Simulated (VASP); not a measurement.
Level of theory: SCAN meta-GGA with spin-orbit coupling, VASP's PBE PAW potentials (set 64) (plane waves; VASP).

VASP ran on this input.

POSCAR:
```
TlBr
1
    3.9751419796    -0.0000000000    -0.0000000000
   -0.0000000000     3.9751419796     0.0000000000
   -0.0000000000     0.0000000000     3.9751419796
Tl Br
1 1
Direct
  0.0000000000   0.0000000000   0.0000000000
  0.5000000000   0.5000000000   0.5000000000
```

File KPOINTS_OPT:
```
k-points along high-symmetry lines
8
Line-mode
Reciprocal
  0.000000   0.000000   0.000000 ! GAMMA
  0.000000   0.500000   0.000000 ! X

  0.000000   0.500000   0.000000 ! X
  0.500000   0.500000   0.000000 ! M

  0.500000   0.500000   0.000000 ! M
  0.000000   0.000000   0.000000 ! GAMMA

  0.000000   0.000000   0.000000 ! GAMMA
  0.500000   0.500000   0.500000 ! R

  0.500000   0.500000   0.500000 ! R
  0.000000   0.500000   0.000000 ! X

  0.500000   0.500000   0.500000 ! R
  0.500000   0.500000   0.000000 ! M
```

### INCAR
```
# general
SYSTEM      =  TlBr
PREC        =  Accurate
ENCUT       =  400
LREAL       =  .False.
LASPH       =  .True.

# electronic loop
EDIFF       =  1E-6
NELM        =  100
ALGO        =  Normal
LMAXMIX     =  4
LMIXTAU     =  .True.

# smearing
ISMEAR      =  0
SIGMA       =  0.05

# functional
METAGGA     =  SCAN
GGA_COMPAT  =  .False.

# spin
MAGMOM      =  0 0 0 0 0 0
LSORBIT     =  .True.

# output
LWAVE       =  .False.
LCHARG      =  .False.
```

KPOINTS:
```
Automatic mesh
0
G
  6 6 6
0 0 0
```

POTCAR, in this order: Tl_d Br (PBE.64 set). Program: vasp_ncl.

The resulting files:

OSZICAR:
```
       N       E                     dE             d eps       ncg     rms          rms(c)
DAV:   1     0.797784683431E+01    0.79778E+01   -0.85703E+03  1160   0.104E+03
DAV:   2    -0.935427551504E+02   -0.10152E+03   -0.98553E+02  1340   0.246E+02
DAV:   3    -0.989959151548E+02   -0.54532E+01   -0.54258E+01  1252   0.495E+01
DAV:   4    -0.990376801564E+02   -0.41765E-01   -0.41753E-01  1236   0.504E+00
DAV:   5    -0.990380520392E+02   -0.37188E-03   -0.37188E-03  1208   0.496E-01    0.289E+00
DAV:   6    -0.937076917735E+02    0.53304E+01   -0.27887E+00  1120   0.168E+01    0.346E+00
DAV:   7    -0.936410488361E+02    0.66643E-01   -0.32414E-01  1120   0.572E+00    0.159E+00
DAV:   8    -0.937625114301E+02   -0.12146E+00   -0.27037E-01  1128   0.501E+00    0.788E-01
DAV:   9    -0.936692878271E+02    0.93224E-01   -0.15686E-01  1128   0.452E+00    0.336E-01
DAV:  10    -0.936835626398E+02   -0.14275E-01   -0.23128E-02  1144   0.142E+00    0.184E-01
DAV:  11    -0.936835855753E+02   -0.22936E-04   -0.23593E-03  1148   0.428E-01    0.107E-01
DAV:  12    -0.936858256473E+02   -0.22401E-02   -0.11470E-03  1136   0.343E-01    0.523E-02
DAV:  13    -0.936859402767E+02   -0.11463E-03   -0.58543E-04  1160   0.257E-01    0.325E-02
DAV:  14    -0.936861039681E+02   -0.16369E-03   -0.29051E-04  1128   0.212E-01    0.172E-02
DAV:  15    -0.936861040627E+02   -0.94572E-07   -0.55403E-06  1188   0.187E-02
   1 F= -.93686104E+02 E0= -.93686104E+02  d E =-.179086E-12  mag=     0.0000    -0.0000    -0.0000
       N       E                     dE             ncg
       N       E                     dE             ncg
       N       E                     dE             ncg
```

**OUTCAR**
```
------------------------ aborting loop because EDIFF is reached ----------------------------------------
  FORCE on cell =-STRESS in cart. coord.  units (eV):
  Direction    XX          YY          ZZ          XY          YZ          ZX
  --------------------------------------------------------------------------------------
  Total       -0.0374932     -0.0374932     -0.0374932     -0.0000000      0.0000000     -0.0000000
  in kB       -0.9563250     -0.9563250     -0.9563250     -0.0000000      0.0000000     -0.0000000
  external PRESSURE =      -0.9563250 kB  Pullay stress =       0.0000000 kB
  volume of cell :       62.81
      direct lattice vectors                 reciprocal lattice vectors
     3.975141980  0.000000000  0.000000000     0.251563342  0.000000000  0.000000000
     0.000000000  3.975141980  0.000000000     0.000000000  0.251563342  0.000000000
     0.000000000  0.000000000  3.975141980     0.000000000  0.000000000  0.251563342
 POSITION                                       TOTAL-FORCE (eV/Angst)
 -----------------------------------------------------------------------------------
      0.00000      0.00000      0.00000         0.000000      0.000000      0.000000
      1.98757      1.98757      1.98757         0.000000      0.000000      0.000000
 -----------------------------------------------------------------------------------
    total drift:                                0.000000      0.000000      0.000000
  FREE ENERGIE OF THE ION-ELECTRON SYSTEM (eV)
  ---------------------------------------------------
  free  energy   TOTEN  =       -93.6861040627 eV

  energy  without entropy=      -93.6861040627  energy(sigma->0) =      -93.68610406

 Ion:    1  E_soc:     -0.3649130

 Ion:    2  E_soc:     -0.0569766
```
(Selected blocks of OUTCAR.)

File OUTCAR:
```
 val. band max:        2.0155381690   @ k =   0.5000   0.0000   0.0000

 cond. band min:       3.5979191790   @ k =   0.5000   0.5000   0.5000


 Fermi energy:         2.2474117569

 k-point     1 :       0.0000    0.0000    0.0000
  band No.  band energies     occupation
      1     -12.2637      1.00000
      2     -12.2637      1.00000
      3      -9.5125      1.00000
      4      -9.5125      1.00000
      5      -9.5125      1.00000
      6      -9.5125      1.00000
      7      -7.3728      1.00000
      8      -7.3728      1.00000
      9      -7.3728      1.00000
     10      -7.3728      1.00000
     11      -7.2558      1.00000
     12      -7.2558      1.00000
     13      -2.7237      1.00000
     14      -2.7237      1.00000
     15       0.3051      1.00000
     16       0.3051      1.00000
     17       0.8524      1.00000
     18       0.8524      1.00000
     19       0.8524      1.00000
     20       0.8524      1.00000
     21       8.0523      0.00000
     22       8.0523      0.00000
     23       9.7014      0.00000
     24       9.7014      0.00000
     25       9.7014      0.00000
     26       9.7014      0.00000
     27      10.1669      0.00000
     28      10.1669      0.00000

 k-point     2 :       0.1667    0.0000    0.0000
  band No.  band energies     occupation
      1     -12.2060      1.00000
      2     -12.2060      1.00000
      3      -9.5134      1.00000
      4      -9.5134      1.00000
      5      -9.5065      1.00000
      6      -9.5065      1.00000
      7      -7.3735      1.00000
      8      -7.3735      1.00000
      9      -7.3592      1.00000
     10      -7.3592      1.00000
     11      -7.2674      1.00000
     12      -7.2674      1.00000
     13      -2.9701      1.00000
     14      -2.9701      1.00000
     15       0.4555      1.00000
     16       0.4555      1.00000
     17       0.9692      1.00000
     18       0.9692      1.00000
     19       0.9965      1.00000
     20       0.9965      1.00000
...
```

The structure comes from a measured TlBr entry (Pm-3m) of the Crystallography Open Database, whose conditions weren't checked. It was relaxed first.
